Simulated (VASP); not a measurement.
OSZICAR of a VASP run on PbI₂ (1T layered):

OSZICAR:
```
       N       E                     dE             d eps       ncg     rms          rms(c)
DAV:   1     0.229042360994E+03    0.22904E+03   -0.11173E+04   612   0.128E+03
DAV:   2     0.134117340740E+02   -0.21563E+03   -0.21165E+03   726   0.309E+02
DAV:   3    -0.745338825724E+01   -0.20865E+02   -0.20703E+02   768   0.104E+02
DAV:   4    -0.824479435138E+01   -0.79141E+00   -0.79046E+00   816   0.274E+01
DAV:   5    -0.826037336603E+01   -0.15579E-01   -0.15578E-01   820   0.302E+00    0.305E+00
DAV:   6    -0.793689588571E+01    0.32348E+00   -0.80368E-01   722   0.558E+00    0.211E+00
DAV:   7    -0.792813075164E+01    0.87651E-02   -0.30974E-01   736   0.269E+00    0.126E+00
DAV:   8    -0.793604067741E+01   -0.79099E-02   -0.42052E-02   614   0.187E+00    0.263E-01
DAV:   9    -0.793603440763E+01    0.62698E-05   -0.83557E-03   684   0.660E-01    0.104E-01
DAV:  10    -0.793633878188E+01   -0.30437E-03   -0.12934E-03   636   0.263E-01    0.507E-02
DAV:  11    -0.793641245325E+01   -0.73671E-04   -0.37226E-04   678   0.110E-01    0.182E-02
DAV:  12    -0.793641211065E+01    0.34260E-06   -0.30776E-05   808   0.316E-02    0.777E-03
DAV:  13    -0.793641395575E+01   -0.18451E-05   -0.15322E-05   630   0.224E-02    0.115E-02
DAV:  14    -0.793641401489E+01   -0.59147E-07   -0.76956E-07   744   0.535E-03
   1 F= -.79364140E+01 E0= -.79364140E+01  d E =-.793641E+01
       N       E                     dE             d eps       ncg     rms          rms(c)
DAV:   1    -0.793781286915E+01   -0.13989E-02   -0.69353E-02   612   0.125E+00    0.106E-01
DAV:   2    -0.793802868525E+01   -0.21582E-03   -0.27794E-03   630   0.345E-01    0.363E-02
DAV:   3    -0.793801369201E+01    0.14993E-04   -0.70512E-05   704   0.700E-02    0.279E-02
DAV:   4    -0.793800267226E+01    0.11020E-04   -0.27096E-05   804   0.422E-02    0.113E-02
DAV:   5    -0.793800170184E+01    0.97041E-06   -0.70045E-06   704   0.168E-02    0.305E-03
DAV:   6    -0.793800120316E+01    0.49868E-06   -0.51765E-07   734   0.494E-03    0.256E-03
DAV:   7    -0.793800098113E+01    0.22203E-06   -0.22209E-07   600   0.242E-03    0.578E-04
DAV:   8    -0.793800090052E+01    0.80609E-07   -0.69355E-08   512   0.188E-03
   2 F= -.79380009E+01 E0= -.79380009E+01  d E =-.158689E-02
       N       E                     dE             d eps       ncg     rms          rms(c)
DAV:   1    -0.793987250327E+01   -0.18715E-02   -0.62345E-01   612   0.375E+00    0.326E-01
DAV:   2    -0.794182893786E+01   -0.19564E-02   -0.25141E-02   626   0.101E+00    0.108E-01
DAV:   3    -0.794169011494E+01    0.13882E-03   -0.62698E-04   706   0.222E-01    0.828E-02
DAV:   4    -0.794158227296E+01    0.10784E-03   -0.24818E-04   806   0.143E-01    0.335E-02
DAV:   5    -0.794157066841E+01    0.11605E-04   -0.63005E-05   696   0.528E-02    0.897E-03
DAV:   6    -0.794156524442E+01    0.54240E-05   -0.50265E-06   734   0.156E-02    0.745E-03
DAV:   7    -0.794156280536E+01    0.24391E-05   -0.21430E-06   744   0.748E-03    0.182E-03
DAV:   8    -0.794156206527E+01    0.74009E-06   -0.67476E-07   550   0.499E-03    0.937E-04
DAV:   9    -0.794156190602E+01    0.15925E-06   -0.29202E-07   598   0.301E-03    0.372E-04
DAV:  10    -0.794156189161E+01    0.14409E-07   -0.14315E-08   368   0.119E-03
   3 F= -.79415619E+01 E0= -.79415619E+01  d E =-.514788E-02
       N       E                     dE             d eps       ncg     rms          rms(c)
DAV:   1    -0.793617736569E+01    0.53845E-02   -0.24929E+00   612   0.750E+00    0.678E-01
DAV:   2    -0.794420083248E+01   -0.80235E-02   -0.10238E-01   628   0.198E+00    0.218E-01
DAV:   3    -0.794365173846E+01    0.54909E-03   -0.24861E-03   716   0.418E-01    0.168E-01
DAV:   4    -0.794320316187E+01    0.44858E-03   -0.10025E-03   796   0.297E-01    0.674E-02
DAV:   5    -0.794315502647E+01    0.48135E-04   -0.25785E-04   696   0.111E-01    0.179E-02
DAV:   6    -0.794312853869E+01    0.26488E-04   -0.21761E-05   732   0.327E-02    0.141E-02
DAV:   7    -0.794311617937E+01    0.12359E-04   -0.10102E-05   746   0.160E-02    0.366E-03
DAV:   8    -0.794311248979E+01    0.36896E-05   -0.32941E-06   706   0.114E-02    0.210E-03
DAV:   9    -0.794311196537E+01    0.52443E-06   -0.98028E-07   604   0.524E-03    0.745E-04
DAV:  10    -0.794311188226E+01    0.83109E-07   -0.74693E-08   488   0.254E-03
   4 F= -.79431119E+01 E0= -.79431119E+01  d E =-.669787E-02
       N       E                     dE             d eps       ncg     rms          rms(c)
DAV:   1    -0.794283393037E+01    0.27803E-03   -0.22897E-01   612   0.227E+00    0.193E-01
DAV:   2    -0.794355333759E+01   -0.71941E-03   -0.91570E-03   636   0.603E-01    0.651E-02
DAV:   3    -0.794349729078E+01    0.56047E-04   -0.23028E-04   708   0.119E-01    0.505E-02
DAV:   4    -0.794345442450E+01    0.42866E-04   -0.94245E-05   764   0.681E-02    0.206E-02
DAV:   5    -0.794344766969E+01    0.67548E-05   -0.22965E-05   702   0.296E-02    0.605E-03
DAV:   6    -0.794344566969E+01    0.20000E-05   -0.15512E-06   758   0.866E-03    0.508E-03
DAV:   7    -0.794344451164E+01    0.11580E-05   -0.90599E-07   646   0.458E-03    0.922E-04
DAV:   8    -0.794344432712E+01    0.18452E-06   -0.19856E-07   578   0.263E-03    0.704E-04
DAV:   9    -0.794344432582E+01    0.13006E-08   -0.96465E-08   550   0.173E-03
   5 F= -.79434443E+01 E0= -.79434443E+01  d E =-.703031E-02
       N       E                     dE             d eps       ncg     rms          rms(c)
DAV:   1    -0.794754261539E+01   -0.40983E-02   -0.22661E-01   620   0.361E+00    0.329E-01
DAV:   2    -0.794557274401E+01    0.19699E-02   -0.73383E-03   690   0.759E-01    0.176E-01
DAV:   3    -0.794440141839E+01    0.11713E-02   -0.15331E-03   692   0.323E-01    0.855E-02
DAV:   4    -0.794412829345E+01    0.27312E-03   -0.50947E-04   804   0.266E-01    0.152E-02
DAV:   5    -0.794408387353E+01    0.44420E-04   -0.72475E-05   742   0.667E-02    0.134E-02
DAV:   6    -0.794405867539E+01    0.25198E-04   -0.19103E-05   708   0.248E-02    0.359E-03
DAV:   7    -0.794405214360E+01    0.65318E-05   -0.73999E-06   734   0.145E-02    0.288E-03
DAV:   8    -0.794405162255E+01    0.52105E-06   -0.92854E-07   602   0.656E-03    0.742E-04
DAV:   9    -0.794405155901E+01    0.63531E-07   -0.11470E-07   574   0.314E-03
   6 F= -.79440516E+01 E0= -.79440516E+01  d E =-.607233E-03
       N       E                     dE             d eps       ncg     rms          rms(c)
DAV:   1    -0.796269597335E+01   -0.18644E-01   -0.11735E+00   620   0.818E+00    0.753E-01
DAV:   2    -0.795239620219E+01    0.10300E-01   -0.38254E-02   680   0.171E+00    0.401E-01
DAV:   3    -0.794637869927E+01    0.60175E-02   -0.77429E-03   692   0.607E-01    0.197E-01
DAV:   4    -0.794498072102E+01    0.13980E-02   -0.27025E-03   838   0.417E-01    0.341E-02
DAV:   5    -0.794476457144E+01    0.21615E-03   -0.27637E-04   742   0.132E-01    0.299E-02
DAV:   6    -0.794462105710E+01    0.14351E-03   -0.11608E-04   718   0.565E-02    0.843E-03
DAV:   7    -0.794458883613E+01    0.32221E-04   -0.32932E-05   728   0.348E-02    0.701E-03
DAV:   8    -0.794458554663E+01    0.32895E-05   -0.70587E-06   706   0.155E-02    0.156E-03
DAV:   9    -0.794458541953E+01    0.12710E-06   -0.34229E-07   644   0.483E-03    0.567E-04
DAV:  10    -0.794458542722E+01   -0.76934E-08   -0.57702E-08   382   0.248E-03
   7 F= -.79445854E+01 E0= -.79445854E+01  d E =-.114110E-02
```

Problem. Which electronic solver shows in the log?

Solution. It is blocked Davidson (ALGO = Normal, or the opening steps of other solvers). The INCAR had ALGO = Normal.

Problem. Can the final energy be trusted as converged?

Solution. The calculation finished and met its thresholds. It stopped with EDIFF = 1E-7, NELM = 100, NSW = 30 and EDIFFG = -0.01 after 7 ionic steps (RPBE GGA, plane waves, VASP's PBE PAW potentials (set 64)). Without a dispersion term in the relaxation, distances and binding between the weakly bound layers, chains or molecules are unreliable, and so is what depends on them.

The compound is PbI2 in the 1T layered structure. This cell is one point of a volume scan, at 1.03 of the reference volume. Symmetry was kept, so distortions that lower it aren't found.
